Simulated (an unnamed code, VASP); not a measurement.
Two plane-wave programs on BaAlH6

INCAR

```
PREC = Accurate
ENCUT = 600
EDIFF = 1E-6
ISMEAR = 0
SIGMA = 0.1
LREAL = F
LASPH = T
NELM = 100
ALGO = Normal
ISIF = 3
LWAVE = F
LCHARG = F
GGA = PE
IBRION = 2
NSW = 90
EDIFFG = -0.04
```

KPOINTS

```
regular mesh
0
Gamma
  4 4 4
```

The input POSCAR:

```
BaAlH6
1.0
    0.0000000000      3.5977473900      3.5977473900
    3.5977473900      0.0000000000      3.5977473900
    3.5977473900      3.5977473900      0.0000000000
Ba Al H
1 1 6
Direct
    0.5000000000      0.5000000000      0.5000000000
    0.7500000000      0.7500000000      0.7500000000
    0.3658350100      0.1341649900      0.1341649900
    0.1341649900      0.3658350100      0.3658350100
    0.1341649900      0.3658350100      0.1341649900
    0.3658350100      0.1341649900      0.3658350100
    0.1341649900      0.1341649900      0.3658350100
    0.3658350100      0.3658350100      0.1341649900
```

Input for the unnamed code:

```yaml
crystal:
  lattice:
    - [0.0, 3.59774739, 3.59774739]
    - [3.59774739, 0.0, 3.59774739]
    - [3.59774739, 3.59774739, 0.0]
  atoms:
    - { symbol: Ba, position: [0.5, 0.5, 0.5] }
    - { symbol: Al, position: [0.75, 0.75, 0.75] }
    - { symbol: H, position: [0.36583501, 0.13416499, 0.13416499] }
    - { symbol: H, position: [0.13416499, 0.36583501, 0.36583501] }
    - { symbol: H, position: [0.13416499, 0.36583501, 0.13416499] }
    - { symbol: H, position: [0.36583501, 0.13416499, 0.36583501] }
    - { symbol: H, position: [0.13416499, 0.13416499, 0.36583501] }
    - { symbol: H, position: [0.36583501, 0.36583501, 0.13416499] }
basis:
  ecutwfc: 420
kpoints:
  mp_grid: { grid: [4, 4, 4] }
hamiltonian:
  xc: pbe
scf:
  occupations: { method: gaussian, width: 0.1 }
  lower_state_search: "off"
output:
  forces: true
  stress: true
  eigenvalues: true
relax:
  adjacent_minimum: "off"
  f_tol: 0.04
  max_steps: 70
  cell: { stress_tol: 0.4 }
```

Alike in both runs: task relaxation of cell and atoms; functional PBE; k mesh 4 × 4 × 4; occupations gaussian, width 0.1 eV; no spin polarisation.

|  | VASP | unnamed code |
| --- | --- | --- |
| version | VASP 6.6.1 | unnamed code |
| potentials or method | VASP PAW PBE potentials, release 64 (Ba_sv, Al, H) | scalar-relativistic, plane waves, PAW |
| plane-wave cutoff (eV) | 600 | 420 |
| valence electrons in the cell | 19 | 19 |

|  | VASP | unnamed code | unnamed code less VASP |
| --- | --- | --- | --- |
| gap on the k mesh at the Fermi level, each at its own relaxed structure (eV) | none | none | - |
| relaxed volume (Å³/atom) | 14.79 | 14.47 | -0.317 |
| relaxed cell length with the largest relative difference (Å) | 5.510 | 5.470 | -0.0397 |
| energy change over the relaxation (meV/atom) | -840 | -833 | +7.3 |

A gap of «none» marks a metal or a gap that the smearing closes.

Caveats: the k mesh is coarse (spacing up to 0.38 Å⁻¹), so the values aren't converged; the volume moved by over 15 %. The runs have no spin-orbit coupling, so splittings on Ba are missing.

Time and hardware:

|  | unnamed code | VASP |
| --- | --- | --- |
| wall time | 14 s | not given |
| run on | 1 thread | 1 core |
| processor | Intel Xeon 6975P-C (Granite Rapids) | AMD EPYC 9R45 (Zen 5) |
| launch command | `dft run input.yaml --threads 1 --pin off --max-ram 2048MiB --backend cpu --events-out ev --progress --plain --runs-dir out` | `mpirun -np 1 vasp_std > vasp.out` |

Each time is that of a single run on a shared host, so it is rough. The unnamed code's time covers its whole relaxation, of 11 steps. The unnamed code was a development build.
